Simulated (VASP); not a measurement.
Input for VASP

POSCAR:
```
Si
1
    0.0000000000     2.7698100000     2.7698100000
    2.7698100000     0.0000000000     2.7698100000
    2.7698100000     2.7698100000     0.0000000000
Si
2
Direct
 -0.0126362458   0.0126362458   0.0306880255
  0.2500000000   0.2500000000   0.2500000000
```

**KPOINTS**
```
Automatic mesh
0
Gamma
6 6 6
0 0 0
```

INCAR:
```
SYSTEM = Si
PREC = Accurate
ENCUT = 400
EDIFF = 1E-6
NELM = 100
ALGO = Normal
LREAL = .FALSE.
LASPH = .TRUE.
ISMEAR = 0
SIGMA = 0.05
GGA = PE
LWAVE = .FALSE.
LCHARG = .FALSE.
ISIF = 2
IBRON = 2
NSW = 10
POTIM = 0.5
ISYM = 0
```

POTCAR, in this order: Si (PBE.64 set). Program: vasp_std.

Output

File standard output:
```
...
 bond charge predicted
       N       E                     dE             d eps       ncg     rms          rms(c)
DAV:   1    -0.107091229053E+02   -0.39815E-03   -0.10584E-05  2080   0.212E-02    0.126E-03
DAV:   2    -0.107091229333E+02   -0.28052E-07   -0.33975E-07  1136   0.504E-03
      2 T=     3. E= -.10708676E+02 F= -.10709123E+02 E0= -.10709064E+02  EK= 0.44709E-03 SP= 0.00E+00 SK= 0.00E+00
 bond charge predicted
 prediction of wavefunctions
       N       E                     dE             d eps       ncg     rms          rms(c)
DAV:   1    -0.107099157074E+02   -0.79280E-03   -0.16120E-05  2488   0.263E-02    0.213E-03
DAV:   2    -0.107099157430E+02   -0.35623E-07   -0.63704E-07  1264   0.717E-03
      3 T=    10. E= -.10708676E+02 F= -.10709916E+02 E0= -.10709854E+02  EK= 0.12395E-02 SP= 0.00E+00 SK= 0.00E+00
 bond charge predicted
 prediction of wavefunctions
       N       E                     dE             d eps       ncg     rms          rms(c)
DAV:   1    -0.107110972024E+02   -0.11815E-02   -0.85608E-05  2072   0.597E-02    0.333E-03
DAV:   2    -0.107110974324E+02   -0.23000E-06   -0.27008E-06  2632   0.140E-02
      4 T=    19. E= -.10708677E+02 F= -.10711097E+02 E0= -.10711030E+02  EK= 0.24207E-02 SP= 0.00E+00 SK= 0.00E+00
 bond charge predicted
 prediction of wavefunctions
       N       E                     dE             d eps       ncg     rms          rms(c)
DAV:   1    -0.107126584236E+02   -0.15612E-02   -0.15167E-04  2072   0.795E-02    0.472E-03
DAV:   2    -0.107126588230E+02   -0.39934E-06   -0.47593E-06  2728   0.185E-02
      5 T=    31. E= -.10708677E+02 F= -.10712659E+02 E0= -.10712583E+02  EK= 0.39816E-02 SP= 0.00E+00 SK= 0.00E+00
 bond charge predicted
 prediction of wavefunctions
       N       E                     dE             d eps       ncg     rms          rms(c)
DAV:   1    -0.107145873540E+02   -0.19289E-02   -0.23314E-04  2072   0.987E-02    0.588E-03
DAV:   2    -0.107145879699E+02   -0.61593E-06   -0.72397E-06  2752   0.229E-02
      6 T=    46. E= -.10708678E+02 F= -.10714588E+02 E0= -.10714503E+02  EK= 0.59101E-02 SP= 0.00E+00 SK= 0.00E+00
 bond charge predicted
 prediction of wavefunctions
       N       E                     dE             d eps       ncg     rms          rms(c)
DAV:   1    -0.107168696074E+02   -0.22823E-02   -0.33255E-04  2096   0.118E-01    0.706E-03
DAV:   2    -0.107168704619E+02   -0.85446E-06   -0.10182E-05  2736   0.271E-02    0.330E-03
DAV:   3    -0.107168703132E+02    0.14869E-06   -0.40869E-07  1160   0.436E-03
      7 T=    63. E= -.10708678E+02 F= -.10716870E+02 E0= -.10716775E+02  EK= 0.81918E-02 SP= 0.00E+00 SK= 0.00E+00
 bond charge predicted
 prediction of wavefunctions
       N       E                     dE             d eps       ncg     rms          rms(c)
DAV:   1    -0.107194883545E+02   -0.26179E-02   -0.46361E-04  2088   0.139E-01    0.770E-03
DAV:   2    -0.107194896033E+02   -0.12488E-05   -0.14425E-05  2736   0.322E-02    0.347E-03
DAV:   3    -0.107194894250E+02    0.17838E-06   -0.46629E-07  1264   0.464E-03
      8 T=    84. E= -.10708679E+02 F= -.10719489E+02 E0= -.10719382E+02  EK= 0.10810E-01 SP= 0.00E+00 SK= 0.00E+00
 bond charge predicted
 prediction of wavefunctions
       N       E                     dE             d eps       ncg     rms          rms(c)
DAV:   1    -0.107224253028E+02   -0.29357E-02   -0.59786E-04  2088   0.158E-01    0.883E-03
DAV:   2    -0.107224268571E+02   -0.15543E-05   -0.18487E-05  2720   0.365E-02    0.399E-03
DAV:   3    -0.107224266142E+02    0.24293E-06   -0.71505E-07  1448   0.566E-03
      9 T=   106. E= -.10708680E+02 F= -.10722427E+02 E0= -.10722308E+02  EK= 0.13746E-01 SP= 0.00E+00 SK= 0.00E+00
 bond charge predicted
 prediction of wavefunctions
       N       E                     dE             d eps       ncg     rms          rms(c)
DAV:   1    -0.107256599564E+02   -0.32331E-02   -0.74986E-04  2088   0.177E-01    0.999E-03
DAV:   2    -0.107256618473E+02   -0.18908E-05   -0.23089E-05  2720   0.409E-02    0.453E-03
DAV:   3    -0.107256615326E+02    0.31466E-06   -0.10212E-06  1648   0.670E-03
     10 T=   131. E= -.10708681E+02 F= -.10725662E+02 E0= -.10725534E+02  EK= 0.16980E-01 SP= 0.00E+00 SK= 0.00E+00
 bond charge predicted
 prediction of wavefunctions
 wavefunctions rotated
```

OUTCAR:
```
------------------------ aborting loop because EDIFF is reached ----------------------------------------
  FORCE on cell =-STRESS in cart. coord.  units (eV):
  Direction    XX          YY          ZZ          XY          YZ          ZX
  --------------------------------------------------------------------------------------
  Total       -0.8403015     -0.6855099     -0.6611339      0.0818836      0.8476000      0.3395210
  in kB      -31.6785863    -25.8430848    -24.9241327      3.0869363     31.9537330     12.7996278
  external PRESSURE =     -27.4819346 kB  Pullay stress =       0.0000000 kB
  kinetic pressure (ideal gas correction) =      0.39 kB
  total pressure  =    -27.10 kB
  Total+kin.   -30.716     -25.666     -24.908       3.499      32.008      12.925
  volume of cell :       42.50
      direct lattice vectors                 reciprocal lattice vectors
     0.000000000  2.769810000  2.769810000    -0.180517797  0.180517797  0.180517797
     2.769810000  0.000000000  2.769810000     0.180517797 -0.180517797  0.180517797
     2.769810000  2.769810000  0.000000000     0.180517797  0.180517797 -0.180517797
 POSITION                                       TOTAL-FORCE (eV/Angst)
 -----------------------------------------------------------------------------------
      0.11471      2.81754      2.76910        -1.280802     -0.541988     -0.141371
      1.39020      1.38718      1.38561         1.280789      0.541997      0.141373
 -----------------------------------------------------------------------------------
    total drift:                               -0.000013      0.000009      0.000002
  FREE ENERGIE OF THE ION-ELECTRON SYSTEM (eV)
  ---------------------------------------------------
  free  energy   TOTEN  =       -10.7256615326 eV

  energy  without entropy=      -10.7254070138  energy(sigma->0) =      -10.72553427
  ENERGY OF THE ELECTRON-ION-THERMOSTAT SYSTEM (eV)
  ---------------------------------------------------
% ion-electron   TOTEN  =       -10.725662  see above
  kinetic energy EKIN   =         0.016980
  kin. lattice  EKIN_LAT=         0.000000  (temperature  131.36 K)
  nose potential ES     =         0.000000
  nose kinetic   EPS    =         0.000000
  ---------------------------------------------------
  total energy   ETOTAL =       -10.708681 eV
```
(Selected blocks of OUTCAR.)

Read input and log: which fault does this run have?
(A) LEPSILON was set with a meta-GGA
(B) IBRION is misspelt, so VASP ignores the line and takes its default
(C) a line-mode KPOINTS file was used for a self-consistent run
(D) NELM is too small, so the electronic loop ends before EDIFF is met

B, IBRION is misspelt, so VASP ignores the line and takes its default. The run ends without an error. Against the sound run, the energy per atom (σ→0) increases by 0.051 eV/atom; the pressure increases by 0.45 GPa; the largest force goes up by 1.520 eV/Å.

To mend it, set IBRION = 2, set NSW = 40, set EDIFFG = -0.01, remove IBRON, remove POTIM, remove ISYM.

The mended run (PBE GGA, plane waves, VASP's PBE PAW potentials (set 64)) converges, and its OSZICAR ends with
```
   6 F= -.10810257E+02 E0= -.10810257E+02  d E =-.170475E-02
```

The compound is Si in the diamond structure. The cell was not relaxed at this level, atoms are displaced from their ideal sites.
